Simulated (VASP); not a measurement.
Here is the system:

```xyz
10
Lattice="3.9589 0.0000 0.0000 0.0000 3.9589 0.0000 0.0000 0.0000 20.6898" Properties=species:S:1:pos:R:3 pbc="T T T"
Ti     1.9794     1.9794     9.2327
Ti     1.9794     1.9794    13.3827
Pb     0.0000     0.0000     7.0000
Pb     0.0000     0.0000    11.1500
O      1.9794     1.9794     7.4648
O      0.0000     1.9794     9.5398
O      1.9794     0.0000     9.5398
O      1.9794     1.9794    11.6148
O      0.0000     1.9794    13.6898
O      1.9794     0.0000    13.6898
```

Computed with PBE GGA, VASP's PBE PAW potentials (set 64) (plane waves; VASP 6.6.1). Numerical set-up: 400 eV cut-off, 5×5×1 Γ-centred mesh, Gaussian smearing of 0.050 eV, potentials Ti_sv Pb_d O.

At this cut-off the stress carries a Pulay error, which pulls relaxed volumes low. The cell holds a wide vacuum, so values per volume refer to the whole cell.

Question: Give the force on each atom (eV/Å).

Answer: 
| atom | Fx | Fy | Fz |
|---|---|---|---|
| Ti1 | 0.000 | 0.000 | 2.362 |
| Ti2 | 0.000 | 0.000 | 1.805 |
| Pb3 | 0.000 | 0.000 | 0.855 |
| Pb4 | 0.000 | 0.000 | 1.958 |
| O5 | 0.000 | 0.000 | -2.028 |
| O6 | 0.000 | 0.000 | -0.923 |
| O7 | 0.000 | 0.000 | -0.923 |
| O8 | 0.000 | 0.000 | -2.210 |
| O9 | 0.000 | 0.000 | -0.448 |
| O10 | 0.000 | 0.000 | -0.448 |

Question: Give the stress tensor in GPa (positive for a compressed cell).

Answer: 
```
-5.81   0.00   0.00
 0.00  -5.81   0.00
 0.00   0.00  -0.50
```
The pressure is its mean diagonal, -4.04 GPa.

The cell is a sheet with vacuum, built from a generated structure.
